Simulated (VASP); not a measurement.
All values below come from LDA (Ceperley-Alder, Perdew-Zunger), VASP's LDA PAW potentials (set 64) (plane waves; VASP).

Input for VASP

File POSCAR:
```
WS2
1
    3.1318031910     0.0000000000     0.0000000000
   -1.5659015955     2.7122207323    -0.0000000000
   -0.0000000000     0.0000000000    12.1574706474
W S
2 4
Direct
  0.3333330000   0.6666670000   0.2500000000
  0.6666670000   0.3333330000   0.7500000000
  0.3333330000   0.6666670000   0.6216442002
  0.6666670000   0.3333330000   0.3783557998
  0.6666670000   0.3333330000   0.1216442002
  0.3333330000   0.6666670000   0.8783557998
```

INCAR:
```
SYSTEM = WS2
PREC = Accurate
ENCUT = 400
EDIFF = 1E-6
NELM = 100
ALGO = Normal
LREAL = .FALSE.
LASPH = .TRUE.
ISMEAR = 0
SIGMA = 0.05
LMAXMIX = 6
LWAVE = .FALSE.
LCHARG = .FALSE.
IBRION = 2
ISIF = 3
NSW = 60
EDIFFG = -0.02
```

File KPOINTS:
```
K-points
0
G
7 7 2
```

POTCAR, in this order: W_sv S (LDA.64 set). Program: vasp_std.

Output of the run:

**OSZICAR**
```
       N       E                     dE             d eps       ncg     rms          rms(c)
DAV:   1     0.453618547370E+03    0.45362E+03   -0.25441E+04  1120   0.140E+03
DAV:   2    -0.258512290097E+02   -0.47947E+03   -0.46997E+03  1168   0.408E+02
DAV:   3    -0.544323067282E+02   -0.28581E+02   -0.28386E+02  1245   0.926E+01
DAV:   4    -0.551343290462E+02   -0.70202E+00   -0.70011E+00  1210   0.152E+01
DAV:   5    -0.551567948149E+02   -0.22466E-01   -0.22459E-01  1265   0.253E+00    0.405E+01
DAV:   6    -0.529095674555E+02    0.22472E+01   -0.12270E+01  1175   0.205E+01    0.175E+01
DAV:   7    -0.526591681057E+02    0.25040E+00   -0.36202E+00  1161   0.884E+00    0.644E+00
DAV:   8    -0.525290324091E+02    0.13014E+00   -0.61239E-01  1268   0.455E+00    0.193E+00
DAV:   9    -0.525298990701E+02   -0.86666E-03   -0.67073E-02  1357   0.125E+00    0.904E-01
DAV:  10    -0.525271588151E+02    0.27403E-02   -0.26630E-02  1238   0.102E+00    0.265E-01
DAV:  11    -0.525269350698E+02    0.22375E-03   -0.29457E-03  1223   0.319E-01    0.952E-02
DAV:  12    -0.525269043354E+02    0.30734E-04   -0.17264E-04  1244   0.835E-02    0.306E-02
DAV:  13    -0.525269067100E+02   -0.23746E-05   -0.50271E-05  1303   0.371E-02    0.129E-02
DAV:  14    -0.525269058679E+02    0.84206E-06   -0.40058E-06  1054   0.116E-02
   1 F= -.52526906E+02 E0= -.52526906E+02  d E =-.525269E+02
       N       E                     dE             d eps       ncg     rms          rms(c)
DAV:   1    -0.525283763133E+02   -0.14696E-02   -0.50209E-02  1027   0.159E+00    0.219E-01
DAV:   2    -0.525273234889E+02    0.10528E-02   -0.70687E-03  1246   0.449E-01    0.166E-01
DAV:   3    -0.525271219044E+02    0.20158E-03   -0.82626E-04  1197   0.164E-01    0.741E-02
DAV:   4    -0.525270355980E+02    0.86306E-04   -0.26609E-04  1219   0.808E-02    0.516E-02
DAV:   5    -0.525270234762E+02    0.12122E-04   -0.36046E-05  1292   0.348E-02    0.214E-02
DAV:   6    -0.525270224794E+02    0.99676E-06   -0.80337E-06  1111   0.153E-02
   2 F= -.52527022E+02 E0= -.52527022E+02  d E =-.116612E-03
       N       E                     dE             d eps       ncg     rms          rms(c)
DAV:   1    -0.525273392644E+02   -0.31579E-03   -0.81410E-03  1048   0.639E-01    0.899E-02
DAV:   2    -0.525271691735E+02    0.17009E-03   -0.11528E-03  1238   0.182E-01    0.686E-02
DAV:   3    -0.525271366626E+02    0.32511E-04   -0.13548E-04  1210   0.666E-02    0.297E-02
DAV:   4    -0.525271228218E+02    0.13841E-04   -0.43253E-05  1228   0.325E-02    0.208E-02
DAV:   5    -0.525271207637E+02    0.20581E-05   -0.58645E-06  1062   0.142E-02    0.854E-03
DAV:   6    -0.525271205845E+02    0.17921E-06   -0.12171E-06   685   0.660E-03
   3 F= -.52527121E+02 E0= -.52527121E+02  d E =-.214717E-03
```

### OUTCAR
```
------------------------ aborting loop because EDIFF is reached ----------------------------------------
  FORCE on cell =-STRESS in cart. coord.  units (eV):
  Direction    XX          YY          ZZ          XY          YZ          ZX
  --------------------------------------------------------------------------------------
  Total       -0.0973310     -0.0973310     -0.0787449      0.0000000     -0.0000000      0.0000000
  in kB       -1.5099221     -1.5099217     -1.2215904      0.0000000     -0.0000000      0.0000000
  external PRESSURE =      -1.4138114 kB  Pullay stress =       0.0000000 kB
  volume of cell :      103.28
      direct lattice vectors                 reciprocal lattice vectors
     3.130569594  0.000000000 -0.000000000     0.319430688  0.184423420  0.000000000
    -1.565284797  2.711152407  0.000000000     0.000000000  0.368846841  0.000000000
    -0.000000000  0.000000000 12.168300203     0.000000000  0.000000000  0.082180747
 POSITION                                       TOTAL-FORCE (eV/Angst)
 -----------------------------------------------------------------------------------
     -0.00000      1.80744      3.04208         0.000000      0.000000      0.000000
      1.56529      0.90372      9.12623        -0.000000     -0.000000      0.000000
     -0.00000      1.80744      7.56318        -0.000000      0.000000      0.002429
      1.56529      0.90372      4.60512        -0.000000     -0.000000     -0.002429
      1.56529      0.90372      1.47903         0.000000      0.000000      0.002429
     -0.00000      1.80744     10.68927         0.000000     -0.000000     -0.002429
 -----------------------------------------------------------------------------------
    total drift:                               -0.000985      0.000569     -0.000033
  FREE ENERGIE OF THE ION-ELECTRON SYSTEM (eV)
  ---------------------------------------------------
  free  energy   TOTEN  =       -52.5271205845 eV

  energy  without entropy=      -52.5271205845  energy(sigma->0) =      -52.52712058

 reached required accuracy - stopping structural energy minimisation
```
(Selected blocks of OUTCAR.)

**CONTCAR**
```
WS2
   1.00000000000000
     3.1305695941671630    0.0000000000000000   -0.0000000000000000
    -1.5652847970835815    2.7111524065664874    0.0000000000000000
    -0.0000000000000000    0.0000000000000000   12.1683002034452699
  W               S
     2     4
Direct
     0.3333330000000032    0.6666669999999968    0.2500000000000000
     0.6666669999999968    0.3333330000000032    0.7500000000000000
     0.3333330000000032    0.6666669999999968    0.6215475424858885
     0.6666669999999968    0.3333330000000032    0.3784524575141114
     0.6666669999999968    0.3333330000000032    0.1215475424858886
     0.3333330000000032    0.6666669999999968    0.8784524575141115
```

### OUTCAR
```
 val. band max:        7.7358744788   @ k =   0.0000   0.0000   0.0000

 cond. band min:       8.7080561716   @ k =   0.1429   0.1429   0.0000


 Fermi energy:         8.0016023036

 k-point     1 :       0.0000    0.0000    0.0000
  band No.  band energies     occupation
      1     -66.4214      2.00000
      2     -66.4214      2.00000
      3     -30.9777      2.00000
      4     -30.9777      2.00000
      5     -30.7626      2.00000
      6     -30.7626      2.00000
      7     -30.7626      2.00000
      8     -30.7625      2.00000
      9      -8.0068      2.00000
     10      -7.7352      2.00000
     11      -6.4224      2.00000
     12      -5.9004      2.00000
     13      -0.1295      2.00000
     14       1.0535      2.00000
     15       3.6978      2.00000
     16       4.1621      2.00000
     17       4.1621      2.00000
     18       4.1772      2.00000
     19       4.1772      2.00000
     20       5.4365      2.00000
     21       5.4366      2.00000
     22       5.4971      2.00000
     23       5.4971      2.00000
     24       6.2919      2.00000
     25       6.3477      2.00000
     26       7.7359      2.00000
     27      10.0454      0.00000
     28      10.0455      0.00000
     29      10.0560      0.00000
     30      10.0567      0.00000
     31      10.1223      0.00000

 k-point     2 :       0.1429   -0.0000    0.0000
  band No.  band energies     occupation
      1     -66.4172      2.00000
      2     -66.4172      2.00000
      3     -30.9634      2.00000
      4     -30.9634      2.00000
      5     -30.8412      2.00000
      6     -30.8412      2.00000
      7     -30.7807      2.00000
      8     -30.7807      2.00000
      9      -7.6517      2.00000
     10      -7.3805      2.00000
     11      -6.2702      2.00000
     12      -5.7940      2.00000
     13       0.2819      2.00000
     14       1.4555      2.00000
     15       3.2299      2.00000
     16       3.3506      2.00000
     17       3.4023      2.00000
...
```

Unless said otherwise, spin-orbit coupling is left out, though it shifts the bands of the heavy elements here. The band edges are the extremes on the 7 7 2 mesh alone, which lacks K and samples the line from Γ to K coarsely. The conduction band's true minimum lies between these points, so the gap read from the edges is too wide.

The structure comes from a computed database's WS2 entry (P6_3/mmc); how it stands against other phases isn't given here. This run relaxes it. Symmetry was kept, so distortions that lower it aren't found. The start is the result of an earlier pass.
